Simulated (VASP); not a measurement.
Method: PBE GGA, VASP's PBE PAW potentials (set 64) (plane waves; VASP).

Input for VASP

### KPOINTS
```
Automatic mesh
0
Gamma
6 6 1
0 0 0
```

INCAR:
```
! general
SYSTEM =Rh16
PREC   =Normal
ENCUT  =400
LREAL  =.False.
LASPH  =.True.

! electronic loop
EDIFF  =1E-5
NELM   =100
NELMIN =4
ALGO   =Normal
LMAXMIX=4

! smearing
ISMEAR =1
SIGMA  =0.1

! functional
GGA    =PE

! ions
IBRION =2
NSW    =50
ISIF   =2
EDIFFG =-0.03

! output
LWAVE  =.True.
LCHARG =.False.

! other
LDIPOL =.True.
IDIPOL =3
DIPOL  =0.5 0.5 0.5
```

POSCAR:
```
Rh16
1
    5.4076469850     0.0000000000     0.0000000000
    2.7038234925     4.6831597521     0.0000000000
    0.0000000000     0.0000000000    20.7106107808
Rh
16
Direct
  0.0000000000   0.0000000000   0.3401060000
  0.5000000000   0.0000000000   0.3401060000
  0.0000000000   0.5000000000   0.3401060000
  0.5000000000   0.5000000000   0.3401060000
  0.1666670000   0.1666670000   0.4467020000
  0.6666670000   0.1666670000   0.4467020000
  0.1666670000   0.6666670000   0.4467020000
  0.6666670000   0.6666670000   0.4467020000
 -0.1666670000   0.3333330000   0.5532980000
  0.3333330000   0.3333330000   0.5532980000
 -0.1666670000   0.8333330000   0.5532980000
  0.3333330000   0.8333330000   0.5532980000
  0.0000000000   0.0000000000   0.6598940000
  0.5000000000   0.0000000000   0.6598940000
  0.0000000000   0.5000000000   0.6598940000
  0.5000000000   0.5000000000   0.6598940000
```

POTCAR, in this order: Rh (PBE.64 set). Program: vasp_std.

Q: What does the run give for the energy per atom (σ→0), band gap (on the k-mesh)?

A: 
```yaml
energy per atom (σ→0): -6.871 eV/atom
band gap (on the k-mesh): none (metal, semimetal or under 0.01 eV)
```

**OSZICAR**
```
...
   5 F= -.10992935E+03 E0= -.10993156E+03  d E =-.463406E-03
       N       E                     dE             d eps       ncg     rms          rms(c)
DAV:   1    -0.109929762159E+03   -0.40930E-03   -0.22643E-01  1204   0.136E+00    0.803E-02
DAV:   2    -0.109929918559E+03   -0.15640E-03   -0.14409E-03  1440   0.173E-01    0.104E-01
DAV:   3    -0.109929876066E+03    0.42493E-04   -0.23347E-04  1602   0.112E-01    0.588E-02
DAV:   4    -0.109929842235E+03    0.33831E-04   -0.98410E-05  1416   0.581E-02    0.199E-02
DAV:   5    -0.109929840714E+03    0.15210E-05   -0.69049E-06   616   0.165E-02
   6 F= -.10992984E+03 E0= -.10993173E+03  d E =-.952445E-03
```

The cell is a thin slab with vacuum, built from Rh (fcc): (111) face.
